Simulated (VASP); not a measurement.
All values below come from PBE GGA, VASP's PBE PAW potentials (set 64) (plane waves; VASP).

VASP input:

INCAR:
```
SYSTEM = Ga31P32
PREC = Normal; ENCUT = 400; LREAL = Auto
LASPH = .True.; ISYM = 0; NELECT = 252.0
EDIFF = 1E-5; NELM = 100; NELMIN = 4
ALGO = Fast; LMAXMIX = 4
ISMEAR = 0; SIGMA = 0.05
GGA = PE
ISPIN = 2; MAGMOM = 63*0.0317; NUPDOWN = 2
IBRION = 2; NSW = 60; ISIF = 2
EDIFFG = -0.03
LWAVE = .True.; LCHARG = .False.; LORBIT = 10
```

### POSCAR
```
Ga31P32
1
   11.0671092084     0.0000000000     0.0000000000
    0.0000000000    11.0671092084     0.0000000000
   -0.0000000000    -0.0000000000    11.0671092084
Ga P
31 32
Direct
  0.5000000000   0.0000000000   0.0000000000
  0.7500000000   0.2500000000   0.0000000000
  0.7500000000   0.0000000000   0.2500000000
  0.0000000000   0.0000000000   0.0000000000
  0.2500000000   0.2500000000   0.0000000000
  0.5000000000   0.5000000000   0.0000000000
  0.7500000000   0.7500000000   0.0000000000
  0.2500000000   0.0000000000   0.2500000000
  0.5000000000   0.2500000000   0.2500000000
  0.7500000000   0.5000000000   0.2500000000
  0.5000000000   0.0000000000   0.5000000000
  0.7500000000   0.2500000000   0.5000000000
  0.7500000000   0.0000000000   0.7500000000
  0.0000000000   0.5000000000   0.0000000000
  0.2500000000   0.7500000000   0.0000000000
  0.0000000000   0.2500000000   0.2500000000
  0.2500000000   0.5000000000   0.2500000000
  0.5000000000   0.7500000000   0.2500000000
  0.0000000000   0.0000000000   0.5000000000
  0.2500000000   0.2500000000   0.5000000000
  0.7500000000   0.7500000000   0.5000000000
  0.2500000000   0.0000000000   0.7500000000
  0.5000000000   0.2500000000   0.7500000000
  0.7500000000   0.5000000000   0.7500000000
  0.0000000000   0.7500000000   0.2500000000
  0.0000000000   0.5000000000   0.5000000000
  0.2500000000   0.7500000000   0.5000000000
  0.0000000000   0.2500000000   0.7500000000
  0.2500000000   0.5000000000   0.7500000000
  0.5000000000   0.7500000000   0.7500000000
  0.0000000000   0.7500000000   0.7500000000
  0.6250000000   0.1250000000   0.1250000000
  0.8750000000   0.3750000000   0.1250000000
  0.8750000000   0.1250000000   0.3750000000
  0.1250000000   0.1250000000   0.1250000000
  0.3750000000   0.3750000000   0.1250000000
  0.6250000000   0.6250000000   0.1250000000
  0.8750000000   0.8750000000   0.1250000000
  0.3750000000   0.1250000000   0.3750000000
  0.6254280000   0.3792870000   0.3786450000
  0.8750000000   0.6250000000   0.3750000000
  0.6250000000   0.1250000000   0.6250000000
  0.8750000000   0.3750000000   0.6250000000
  0.8750000000   0.1250000000   0.8750000000
  0.1250000000   0.6250000000   0.1250000000
  0.3750000000   0.8750000000   0.1250000000
  0.1250000000   0.3750000000   0.3750000000
  0.3759700000   0.6267510000   0.3753700000
  0.6250000000   0.8750000000   0.3750000000
  0.1250000000   0.1250000000   0.6250000000
  0.3761140000   0.3792970000   0.6265190000
  0.6245130000   0.6224720000   0.6285380000
  0.8750000000   0.8750000000   0.6250000000
  0.3750000000   0.1250000000   0.8750000000
  0.6250000000   0.3750000000   0.8750000000
  0.8750000000   0.6250000000   0.8750000000
  0.1250000000   0.8750000000   0.3750000000
  0.1250000000   0.6250000000   0.6250000000
  0.3750000000   0.8750000000   0.6250000000
  0.1250000000   0.3750000000   0.8750000000
  0.3750000000   0.6250000000   0.8750000000
  0.6250000000   0.8750000000   0.8750000000
  0.1250000000   0.8750000000   0.8750000000
```

File KPOINTS:
```
Automatic mesh
0
Gamma
1 1 1
0 0 0
```

POTCAR, in this order: Ga P (PBE.64 set). Program: vasp_gam.

The resulting files:

### OSZICAR
```
...
RMM:   2    -0.283013687441E+03   -0.15591E-02   -0.18259E-02   636   0.286E-01    0.823E-02
RMM:   3    -0.283013905199E+03   -0.21776E-03   -0.29517E-03   645   0.123E-01    0.512E-02
RMM:   4    -0.283013921784E+03   -0.16584E-04   -0.57124E-04   673   0.542E-02    0.441E-02
RMM:   5    -0.283013914438E+03    0.73460E-05   -0.14121E-04   620   0.254E-02    0.193E-02
RMM:   6    -0.283013920304E+03   -0.58667E-05   -0.54901E-05   529   0.139E-02
   3 F= -.28301392E+03 E0= -.28299559E+03  d E =-.869168E-01  mag=     2.0000
       N       E                     dE             d eps       ncg     rms          rms(c)
DAV:   1    -0.283014019422E+03   -0.10498E-03   -0.84127E-03   760   0.163E-01    0.564E-02
RMM:   2    -0.283014078629E+03   -0.59207E-04   -0.67006E-04   636   0.544E-02    0.164E-02
RMM:   3    -0.283014088492E+03   -0.98633E-05   -0.11395E-04   613   0.237E-02    0.116E-02
RMM:   4    -0.283014088786E+03   -0.29420E-06   -0.18679E-05   398   0.103E-02
   4 F= -.28301409E+03 E0= -.28299573E+03  d E =-.870853E-01  mag=     2.0000
       N       E                     dE             d eps       ncg     rms          rms(c)
DAV:   1    -0.283020682705E+03   -0.65942E-02   -0.17436E-01   664   0.756E-01    0.255E-01
RMM:   2    -0.283021756304E+03   -0.10736E-02   -0.12719E-02   636   0.247E-01    0.713E-02
RMM:   3    -0.283021949340E+03   -0.19304E-03   -0.21991E-03   649   0.107E-01    0.530E-02
RMM:   4    -0.283021964948E+03   -0.15608E-04   -0.38713E-04   681   0.465E-02    0.442E-02
RMM:   5    -0.283021953906E+03    0.11042E-04   -0.10575E-04   627   0.225E-02    0.177E-02
RMM:   6    -0.283021959353E+03   -0.54479E-05   -0.46869E-05   492   0.129E-02
   5 F= -.28302196E+03 E0= -.28300325E+03  d E =-.787057E-02  mag=     2.0000
       N       E                     dE             d eps       ncg     rms          rms(c)
DAV:   1    -0.283022667893E+03   -0.71399E-03   -0.25528E-01   682   0.916E-01    0.311E-01
RMM:   2    -0.283024270727E+03   -0.16028E-02   -0.18920E-02   636   0.301E-01    0.875E-02
RMM:   3    -0.283024571806E+03   -0.30108E-03   -0.33354E-03   654   0.131E-01    0.663E-02
RMM:   4    -0.283024592540E+03   -0.20735E-04   -0.55893E-04   676   0.563E-02    0.536E-02
RMM:   5    -0.283024578164E+03    0.14376E-04   -0.16593E-04   636   0.279E-02    0.214E-02
RMM:   6    -0.283024586775E+03   -0.86105E-05   -0.68777E-05   589   0.158E-02
   6 F= -.28302459E+03 E0= -.28300557E+03  d E =-.104980E-01  mag=     2.0000
       N       E                     dE             d eps       ncg     rms          rms(c)
DAV:   1    -0.283027747057E+03   -0.31689E-02   -0.23704E-01   704   0.807E-01    0.228E-01
RMM:   2    -0.283029060670E+03   -0.13136E-02   -0.14199E-02   636   0.251E-01    0.614E-02
RMM:   3    -0.283029338526E+03   -0.27786E-03   -0.27022E-03   658   0.112E-01    0.651E-02
RMM:   4    -0.283029359742E+03   -0.21216E-04   -0.40371E-04   675   0.471E-02    0.585E-02
RMM:   5    -0.283029340362E+03    0.19380E-04   -0.85599E-05   600   0.217E-02    0.395E-02
RMM:   6    -0.283029338395E+03    0.19672E-05   -0.10956E-04   600   0.165E-02    0.111E-02
RMM:   7    -0.283029337577E+03    0.81787E-06   -0.12752E-05   390   0.789E-03
   7 F= -.28302934E+03 E0= -.28301015E+03  d E =-.475080E-02  mag=     2.0000
       N       E                     dE             d eps       ncg     rms          rms(c)
DAV:   1    -0.283028443255E+03    0.89514E-03   -0.49337E-01   658   0.116E+00    0.331E-01
RMM:   2    -0.283031184150E+03   -0.27409E-02   -0.29524E-02   636   0.362E-01    0.879E-02
RMM:   3    -0.283031739981E+03   -0.55583E-03   -0.54316E-03   650   0.161E-01    0.901E-02
RMM:   4    -0.283031793709E+03   -0.53728E-04   -0.91450E-04   679   0.692E-02    0.835E-02
RMM:   5    -0.283031751873E+03    0.41836E-04   -0.17860E-04   647   0.316E-02    0.544E-02
RMM:   6    -0.283031750840E+03    0.10331E-05   -0.23304E-04   632   0.240E-02    0.156E-02
RMM:   7    -0.283031747318E+03    0.35215E-05   -0.25214E-05   421   0.114E-02
   8 F= -.28303175E+03 E0= -.28301248E+03  d E =-.716054E-02  mag=     2.0000
       N       E                     dE             d eps       ncg     rms          rms(c)
DAV:   1    -0.283033346774E+03   -0.15959E-02   -0.41273E-01   674   0.980E-01    0.265E-01
RMM:   2    -0.283035552076E+03   -0.22053E-02   -0.23108E-02   636   0.301E-01    0.746E-02
RMM:   3    -0.283035967394E+03   -0.41532E-03   -0.41194E-03   658   0.133E-01    0.759E-02
RMM:   4    -0.283036011554E+03   -0.44159E-04   -0.72499E-04   684   0.567E-02    0.715E-02
RMM:   5    -0.283035978454E+03    0.33100E-04   -0.12417E-04   587   0.245E-02    0.511E-02
RMM:   6    -0.283035967880E+03    0.10574E-04   -0.17509E-04   592   0.194E-02    0.136E-02
RMM:   7    -0.283035967778E+03    0.10223E-06   -0.21019E-05   414   0.966E-03
   9 F= -.28303597E+03 E0= -.28301672E+03  d E =-.422046E-02  mag=     2.0000
       N       E                     dE             d eps       ncg     rms          rms(c)
DAV:   1    -0.283034913728E+03    0.10542E-02   -0.18022E-01   696   0.647E-01    0.175E-01
RMM:   2    -0.283035884687E+03   -0.97096E-03   -0.10219E-02   636   0.199E-01    0.492E-02
RMM:   3    -0.283036070432E+03   -0.18575E-03   -0.18404E-03   660   0.881E-02    0.516E-02
RMM:   4    -0.283036087612E+03   -0.17180E-04   -0.30488E-04   640   0.374E-02    0.478E-02
RMM:   5    -0.283036073115E+03    0.14496E-04   -0.53798E-05   499   0.163E-02    0.342E-02
RMM:   6    -0.283036068212E+03    0.49037E-05   -0.84352E-05   542   0.134E-02
  10 F= -.28303607E+03 E0= -.28301686E+03  d E =-.432089E-02  mag=     2.0000
       N       E                     dE             d eps       ncg     rms          rms(c)
DAV:   1    -0.283036118551E+03   -0.45436E-04   -0.27366E-02   704   0.251E-01    0.630E-02
RMM:   2    -0.283036261935E+03   -0.14338E-03   -0.14439E-03   636   0.760E-02    0.176E-02
RMM:   3    -0.283036285032E+03   -0.23097E-04   -0.23177E-04   622   0.325E-02    0.181E-02
RMM:   4    -0.283036287865E+03   -0.28322E-05   -0.45794E-05   466   0.141E-02
  11 F= -.28303629E+03 E0= -.28301706E+03  d E =-.454055E-02  mag=     2.0000
       N       E                     dE             d eps       ncg     rms          rms(c)
DAV:   1    -0.283036518509E+03   -0.23348E-03   -0.28611E-01   680   0.848E-01    0.236E-01
RMM:   2    -0.283038012416E+03   -0.14939E-02   -0.15978E-02   636   0.259E-01    0.616E-02
RMM:   3    -0.283038279282E+03   -0.26687E-03   -0.28089E-03   642   0.115E-01    0.594E-02
RMM:   4    -0.283038314469E+03   -0.35188E-04   -0.53576E-04   700   0.506E-02    0.581E-02
RMM:   5    -0.283038290677E+03    0.23793E-04   -0.88219E-05   576   0.216E-02    0.366E-02
RMM:   6    -0.283038288198E+03    0.24787E-05   -0.13097E-04   597   0.175E-02    0.122E-02
RMM:   7    -0.283038285521E+03    0.26771E-05   -0.15038E-05   395   0.854E-03
  12 F= -.28303829E+03 E0= -.28301902E+03  d E =-.199766E-02  mag=     2.0000
       N       E                     dE             d eps       ncg     rms          rms(c)
DAV:   1    -0.283038277679E+03    0.10519E-04   -0.16120E-03   744   0.643E-02    0.150E-02
RMM:   2    -0.283038286906E+03   -0.92264E-05   -0.10211E-04   591   0.204E-02    0.582E-03
RMM:   3    -0.283038288083E+03   -0.11773E-05   -0.16879E-05   383   0.885E-03    0.735E-03
RMM:   4    -0.283038288133E+03   -0.50190E-07   -0.26522E-06   328   0.362E-03
  13 F= -.28303829E+03 E0= -.28301902E+03  d E =-.200027E-02  mag=     2.0000
       N       E                     dE             d eps       ncg     rms          rms(c)
DAV:   1    -0.283038541188E+03   -0.25311E-03   -0.36427E-02   657   0.340E-01    0.109E-01
RMM:   2    -0.283038770486E+03   -0.22930E-03   -0.25395E-03   636   0.108E-01    0.309E-02
RMM:   3    -0.283038813398E+03   -0.42911E-04   -0.46779E-04   662   0.475E-02    0.251E-02
RMM:   4    -0.283038815095E+03   -0.16977E-05   -0.73553E-05   600   0.203E-02
  14 F= -.28303882E+03 E0= -.28301954E+03  d E =-.526962E-03  mag=     2.0000
```

OUTCAR:
```
------------------------ aborting loop because EDIFF is reached ----------------------------------------
  FORCE on cell =-STRESS in cart. coord.  units (eV):
  Direction    XX          YY          ZZ          XY          YZ          ZX
  --------------------------------------------------------------------------------------
  Total       -9.4585895     -9.4762498     -9.4719779     -0.0162076      0.0513367      0.0039356
  in kB      -11.1798087    -11.2006827    -11.1956335     -0.0191570      0.0606787      0.0046517
  external PRESSURE =     -11.1920416 kB  Pullay stress =       0.0000000 kB
  volume of cell :     1355.51
      direct lattice vectors                 reciprocal lattice vectors
    11.067109208  0.000000000  0.000000000     0.090357832  0.000000000  0.000000000
     0.000000000 11.067109208  0.000000000     0.000000000  0.090357832  0.000000000
     0.000000000  0.000000000 11.067109208     0.000000000  0.000000000  0.090357832
  FREE ENERGIE OF THE ION-ELECTRON SYSTEM (eV)
  ---------------------------------------------------
  free  energy   TOTEN  =      -283.0388150954 eV

  energy  without entropy=     -283.0002577722  energy(sigma->0) =     -283.01953643

 total charge

# of ion       s       p       d       tot
------------------------------------------
    1        1.058   1.205   0.148   2.410
    2        1.050   1.218   0.153   2.421
    3        1.050   1.220   0.153   2.422
    4        1.049   1.215   0.152   2.415
    5        1.050   1.220   0.153   2.422
    6        1.048   1.220   0.153   2.422
    7        1.050   1.218   0.152   2.420
    8        1.050   1.220   0.153   2.422
    9        1.053   1.209   0.150   2.412
   10        1.052   1.207   0.150   2.410
   11        1.048   1.221   0.154   2.423
   12        1.053   1.208   0.150   2.411
   13        1.050   1.219   0.153   2.421
   14        1.057   1.203   0.147   2.408
   15        1.050   1.218   0.152   2.419
   16        1.050   1.220   0.153   2.423
   17        1.052   1.208   0.150   2.411
   18        1.052   1.208   0.150   2.410
   19        1.058   1.205   0.148   2.410
   20        1.052   1.209   0.150   2.412
   21        1.052   1.207   0.150   2.410
   22        1.050   1.219   0.153   2.421
   23        1.053   1.208   0.150   2.411
   24        1.052   1.207   0.150   2.409
   25        1.050   1.219   0.153   2.422
   26        1.049   1.221   0.154   2.423
   27        1.052   1.207   0.150   2.409
   28        1.050   1.219   0.153   2.421
   29        1.052   1.206   0.150   2.408
   30        1.052   1.207   0.150   2.409
   31        1.050   1.218   0.152   2.420
   32        1.021   1.498   0.000   2.519
   33        1.021   1.498   0.000   2.519
   34        1.021   1.499   0.000   2.519
   35        1.017   1.507   0.000   2.524
   36        1.014   1.514   0.000   2.528
   37        1.014   1.514   0.000   2.528
   38        1.017   1.507   0.000   2.524
   39        1.014   1.514   0.000   2.528
   40        1.054   1.418   0.000   2.473
   41        1.014   1.513   0.000   2.528
   42        1.014   1.514   0.000   2.528
   43        1.014   1.513   0.000   2.528
   44        1.017   1.507   0.000   2.524
   45        1.021   1.498   0.000   2.519
   46        1.021   1.498   0.000   2.519
   47        1.014   1.514   0.000   2.528
   48        1.054   1.419   0.000   2.473
   49        1.014   1.513   0.000   2.528
   50        1.021   1.498   0.000   2.519
   51        1.054   1.418   0.000   2.473
   52        1.054   1.418   0.000   2.473
   53        1.021   1.498   0.000   2.519
   54        1.021   1.498   0.000   2.519
   55        1.014   1.513   0.000   2.527
   56        1.021   1.498   0.000   2.519
   57        1.021   1.498   0.000   2.519
   58        1.014   1.513   0.000   2.528
   59        1.014   1.513   0.000   2.528
   60        1.021   1.498   0.000   2.519
   61        1.014   1.513   0.000   2.527
   62        1.021   1.498   0.000   2.519
   63        1.017   1.507   0.000   2.524
--------------------------------------------------
tot         65.302  85.449   4.687 155.438

 magnetization (x)

# of ion       s       p       d       tot
------------------------------------------
    1       -0.002   0.009   0.005   0.011
    2       -0.001  -0.001   0.001  -0.000
    3       -0.001  -0.001   0.001  -0.000
    4       -0.001  -0.000   0.001   0.001
    5       -0.001  -0.001   0.001  -0.000
    6       -0.000  -0.001   0.000  -0.001
    7       -0.001  -0.001   0.001  -0.000
    8       -0.001  -0.001   0.001  -0.000
    9       -0.002   0.004   0.005   0.008
   10       -0.002   0.004   0.005   0.008
   11       -0.000  -0.001   0.000  -0.001
   12       -0.002   0.004   0.005   0.008
   13       -0.001  -0.001   0.001  -0.000
   14       -0.002   0.009   0.005   0.011
   15       -0.001  -0.001   0.001  -0.000
   16       -0.001  -0.001   0.001  -0.000
   17       -0.002   0.004   0.005   0.007
   18       -0.002   0.004   0.005   0.007
...
```
(Selected blocks of OUTCAR.)

### CONTCAR
```
Ga31P32
   1.00000000000000
    11.0671092083999998    0.0000000000000000    0.0000000000000000
     0.0000000000000000   11.0671092083999998    0.0000000000000000
     0.0000000000000000    0.0000000000000000   11.0671092083999998
  Ga              P
    31    32
Direct
     0.5000484863919429    0.0003649364596969    0.0001456855561059
     0.7495465737461461    0.2503947172974860    0.0001478662321816
     0.7496000366389666    0.9997007106523184    0.2508700912652932
     0.0000557674059911    0.0000870549246202    0.0000869327264493
     0.2506827670690914    0.2507225737642692    0.0005540298918572
     0.5000853746289849    0.5000443568634970    0.0001669895691317
     0.7494739579341437    0.7494812086079696    0.0004321605170498
     0.2506058096125138    0.0007230667364463    0.2506991155791963
     0.5009195239930709    0.2525073685761624    0.2526294695266266
     0.7473980752747713    0.4990496714363869    0.2526706755947138
     0.5001553575904111    0.0000990116704718    0.5002050416771571
     0.7475081352797014    0.2527802892875875    0.4990871952735750
     0.7493914366339267    0.0005731735229963    0.7495237726024399
     0.0000023537776539    0.4999100455275010    0.0001994168559802
     0.2504710522067182    0.7497415962822521    0.0000550226314108
     0.0004807632334147    0.2507208676008402    0.2507346670890340
     0.2523969996507681    0.5010839509306624    0.2525267688271987
     0.4989784837636246    0.7476767212631921    0.2524126314544492
     0.9999139571204663    0.0003284629506090    0.4999244557850568
     0.2524058208796034    0.2524269609074475    0.5010221706436968
     0.7477367792347137    0.7477096025926138    0.5010174397485365
     0.2507896095931850    0.9997424405390507    0.7494596092988984
     0.4990210858319624    0.2525802037886633    0.7476319852861983
     0.7475670660928899    0.5009592370519284    0.7476428643138058
     0.9996637327132742    0.7496748533546974    0.2508318176573551
     0.0001033855183259    0.5000701914719274    0.5001731977574223
     0.2524212885846132    0.7477350490719209    0.4990338299171765
     0.9999613144878542    0.2505188419062469    0.7495781962390327
     0.2525875410772198    0.4991141257258402    0.7476003301439994
     0.5010490158986001    0.7475774020684557    0.7477938237077550
     0.0002839789158851    0.7495990902875619    0.7494219611072142
     0.6254372700292757    0.1252351936347613    0.1256937306314343
     0.8747461981478958    0.3745296827487927    0.1255915045513166
     0.8747012805655696    0.1255906710754896    0.3746353897335862
     0.1250722037709354    0.1252963471411871    0.1251731200632334
     0.3752924246153211    0.3753285540626868    0.1257626460771165
     0.6247946395421825    0.6248728336579077    0.1256622200986565
     0.8748791198293479    0.8750037257379502    0.1252940403372472
     0.3753410451119071    0.1256956033458196    0.3754417949698229
     0.6213183414321977    0.3786639791122653    0.3786952810716250
     0.8745250845561202    0.6248069391250288    0.3753635749642103
     0.6247887715710452    0.1257858915291448    0.6247847418730894
     0.8746511613560830    0.3752245630755183    0.6249081605150936
     0.8749267379430513    0.1252315082422075    0.8750268982716612
     0.1250915842755221    0.6255975129545434    0.1254845925313504
     0.3744984550562474    0.8751218702186532    0.1254584184681444
     0.1256401327495674    0.3753060281981002    0.3753862345748139
     0.3783228912424823    0.6218139114108704    0.3783548020992376
     0.6248006288846092    0.8745118448580117    0.3753520054591233
     0.1253435457954220    0.1252209848858630    0.6255051151364459
     0.3784437463783042    0.3783975743435528    0.6216266276830420
     0.6217537779575407    0.6217627328462276    0.6218598711195854
     0.8747546840137465    0.8750649380656979    0.6255540460290675
     0.3744952082656284    0.1254343192171020    0.8748658907314812
     0.6248603465247582    0.3750950540804773    0.8747614668613164
     0.8748003212582095    0.6255551347035982    0.8748278710799077
     0.1252731333627355    0.8750572173519311    0.3745404488026419
     0.1255416632997093    0.6249336594741645    0.6248249354028411
     0.3753420686043246    0.8745507862890459    0.6248819235867096
     0.1254074403466544    0.3745246076451573    0.8748909880482141
     0.3751555490964554    0.6248805505588866    0.8747622477661966
     0.6255523309758948    0.8750032692492944    0.8749312686457587
     0.1251676826608251    0.8750117280387428    0.8748909283400278
```

File OUTCAR:
```
 val. band max:        2.9500802369   @ k =   0.0000   0.0000   0.0000

 cond. band min:       3.1746090076   @ k =   0.0000   0.0000   0.0000


 Fermi energy:         2.9644484700

 spin component 1

 k-point     1 :       0.0000    0.0000    0.0000
  band No.  band energies     occupation
      1      -9.2580      1.00000
      2      -8.3624      1.00000
      3      -8.3616      1.00000
      4      -8.3509      1.00000
      5      -8.3503      1.00000
      6      -8.3490      1.00000
      7      -8.2290      1.00000
      8      -7.6318      1.00000
      9      -7.6313      1.00000
     10      -7.6305      1.00000
     11      -7.6282      1.00000
     12      -7.6274      1.00000
     13      -7.6220      1.00000
     14      -7.6214      1.00000
     15      -7.6200      1.00000
     16      -7.6073      1.00000
     17      -7.6054      1.00000
     18      -7.6040      1.00000
     19      -7.5676      1.00000
     20      -7.4264      1.00000
     21      -7.4259      1.00000
     22      -7.4254      1.00000
     23      -7.0230      1.00000
     24      -6.6889      1.00000
     25      -6.6873      1.00000
     26      -6.6861      1.00000
     27      -6.6114      1.00000
     28      -6.6107      1.00000
     29      -6.6097      1.00000
     30      -6.4932      1.00000
     31      -6.4930      1.00000
     32      -6.4924      1.00000
     33      -3.6637      1.00000
     34      -3.6631      1.00000
     35      -3.6532      1.00000
     36      -3.4886      1.00000
     37      -3.4658      1.00000
     38      -3.4648      1.00000
     39      -3.4645      1.00000
     40      -3.4565      1.00000
     41      -3.4560      1.00000
     42      -3.4551      1.00000
     43      -3.4546      1.00000
     44      -3.4536      1.00000
     45      -2.9794      1.00000
     46      -2.4238      1.00000
     47      -2.4233      1.00000
     48      -2.4125      1.00000
     49      -2.4117      1.00000
...
```

The cell is charged, with a uniform compensating background. The supercell is sampled at Γ alone, which is coarse: total energies, pressure and levels can be off, energies of defects by several tenths of an eV.

The cell is a supercell with a defect, built from GaP (zinc blende): vac_Ga, charge +1. The total moment was held at 2 μB (a triplet), so this need not be the ground state. Smearing leaves the degenerate vacancy levels at the top of the spin-up states partly filled, which can suppress a Jahn–Teller distortion. The printed "val. band max" and "cond. band min" are therefore defect levels, not the band edges of GaP, and don't bound a true gap.
